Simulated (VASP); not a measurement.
All values below come from optB86b-vdW, VASP's PBE PAW potentials (set 64) (plane waves; VASP).

Input for VASP

POSCAR:
```
Y
1
    1.8092302592    -3.1336790004     0.0000000000
    1.8092302592     3.1336790004    -0.0000000000
    0.0000000000     0.0000000000     5.5690802500
Y
2
Direct
  0.3333330000   0.6666670000   0.2500000000
  0.6666670000   0.3333330000   0.7500000000
```

### INCAR
```
LMAXMIX=4
ISMEAR=0
PARAM1=0.1234
GGA=MK
LORBIT=11
PARAM2=1.0
NELM=100
LUSE_VDW=T
PREC=Accurate
LWAVE=F
LCHARG=F
LREAL=F   # projection in real space or not
SYSTEM=Y
ICHARG=11   # fixed density
SIGMA=0.05
ENCUT=520   # plane-wave cut-off (eV)
ALGO=Normal   # blocked Davidson
EDIFF=1E-7
AGGAC=0.0
LASPH=T
```

KPOINTS:
```
k-points along high-symmetry lines
10
Line-mode
Reciprocal
  0.000000   0.000000   0.000000 ! GAMMA
 -0.000000   0.500000   0.000000 ! M

 -0.000000   0.500000   0.000000 ! M
 -0.333333   0.666667   0.000000 ! K

 -0.333333   0.666667   0.000000 ! K
  0.000000   0.000000   0.000000 ! GAMMA

  0.000000   0.000000   0.000000 ! GAMMA
  0.000000   0.000000   0.500000 ! A

  0.000000   0.000000   0.500000 ! A
 -0.000000   0.500000   0.500000 ! L

 -0.000000   0.500000   0.500000 ! L
 -0.333333   0.666667   0.500000 ! H

 -0.333333   0.666667   0.500000 ! H
  0.000000   0.000000   0.500000 ! A

 -0.000000   0.500000   0.500000 ! L
 -0.000000   0.500000   0.000000 ! M

 -0.333333   0.666667   0.500000 ! H
 -0.333333   0.666667   0.000000 ! K
```

POTCAR, in this order: Y_sv (PBE.64 set). Program: vasp_std. Read from the step before: CHGCAR.

Output

OSZICAR:
```
       N       E                     dE             d eps       ncg     rms          rms(c)
DAV:   1     0.949699261515E+02    0.94970E+02   -0.11916E+04  2700   0.140E+03
DAV:   2    -0.413302401792E+00   -0.95383E+02   -0.94152E+02  3331   0.290E+02
DAV:   3    -0.824767443542E+01   -0.78344E+01   -0.77182E+01  5146   0.488E+01
DAV:   4    -0.842202237039E+01   -0.17435E+00   -0.17390E+00  3045   0.824E+00
DAV:   5    -0.842754889407E+01   -0.55265E-02   -0.55261E-02  3979   0.105E+00
DAV:   6    -0.842761505527E+01   -0.66161E-04   -0.66161E-04  3262   0.121E-01
DAV:   7    -0.842761719597E+01   -0.21407E-05   -0.21407E-05  4196   0.180E-02
DAV:   8    -0.842761723902E+01   -0.43058E-07   -0.43077E-07  2952   0.235E-03
   1 F= -.84276172E+01 E0= -.84250216E+01  d E =-.519134E-02
```

### OUTCAR
```
 val. band max:        3.1534180480   @ k =  -0.2593   0.6296   0.5000

 cond. band min:       3.2076076273   @ k =   0.0000   0.3333   0.0000



 k-point     1 :       0.0000    0.0000    0.0000
  band No.  band energies     occupation
      1     -39.4536      2.00000
      2     -39.3599      2.00000
      3     -19.8065      2.00000
      4     -19.2654      2.00000
      5     -19.2654      2.00000
      6     -19.1544      2.00000
      7     -19.1544      2.00000
      8     -19.1018      2.00000
      9      -1.6004      2.00000
     10       1.2282      2.00000
     11       4.2869      0.00000
     12       4.8534      0.00000
     13       4.8534      0.00000
     14       5.3408      0.00000
     15       5.5284      0.00000

 k-point     2 :       0.0000    0.0556    0.0000
  band No.  band energies     occupation
      1     -39.4518      2.00000
      2     -39.3593      2.00000
      3     -19.8002      2.00000
      4     -19.2775      2.00000
      5     -19.2697      2.00000
      6     -19.1673      2.00000
      7     -19.1557      2.00000
      8     -19.1050      2.00000
      9      -1.5323      2.00000
     10       1.2908      2.00000
     11       4.2017      0.00000
     12       4.6662      0.00000
     13       4.9163      0.00000
     14       5.4469      0.00000
     15       5.4947      0.00000

 k-point     3 :       0.0000    0.1111    0.0000
  band No.  band energies     occupation
      1     -39.4466      2.00000
      2     -39.3579      2.00000
      3     -19.7816      2.00000
      4     -19.3123      2.00000
      5     -19.2820      2.00000
      6     -19.2040      2.00000
      7     -19.1598      2.00000
      8     -19.1147      2.00000
      9      -1.3324      2.00000
     10       1.4697      2.00000
     11       3.9685      0.00000
     12       4.3127      0.00000
     13       5.1036      0.00000
     14       5.2544      0.00000
     15       5.5787      0.00000

...
```

The density is held fixed in this step, so its total energy and stress have no physical meaning.

The crystal is Y in the hcp structure, a metal. The "val. band max" and "cond. band min" in the OUTCAR are only the levels nearest the Fermi level among the k-points on these lines, so their difference is not a band gap. It was relaxed first.
